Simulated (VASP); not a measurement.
Given:

```
GeS
1.0
   10.78075     0.00000     0.00000
    0.00000     3.60314     0.00000
    0.00000     0.00000     4.52313
Ge S
4 4
Direct
  0.87225   0.25000   0.36689
  0.12775   0.75000   0.63311
  0.62775   0.75000   0.86689
  0.37225   0.25000   0.13311
  0.65483   0.25000   0.51479
  0.34517   0.75000   0.48521
  0.84517   0.75000   0.01479
  0.15483   0.25000   0.98521
```

Method: PBE GGA, VASP's PBE PAW potentials (set 64) (plane waves; VASP). Settings: 300 eV cut-off, 2×4×3 Γ-centred mesh, Gaussian smearing of 0.010 eV, potentials Ge_d S.

At this cut-off the stress carries a Pulay error, which pulls relaxed volumes low.

Q: Give the stress tensor in GPa (positive for a compressed cell).

A: 
```
0.67  0.00  0.00
0.00  1.65  0.00
0.00  0.00  0.33
```
The pressure is its mean diagonal, 0.88 GPa.

The structure comes from a computed database's GeS entry, a phase known from measurement. The cell was not relaxed at this level. The k-mesh is coarse (spacing up to 0.46 per Å, 2π included), so the numbers may not be converged in it.
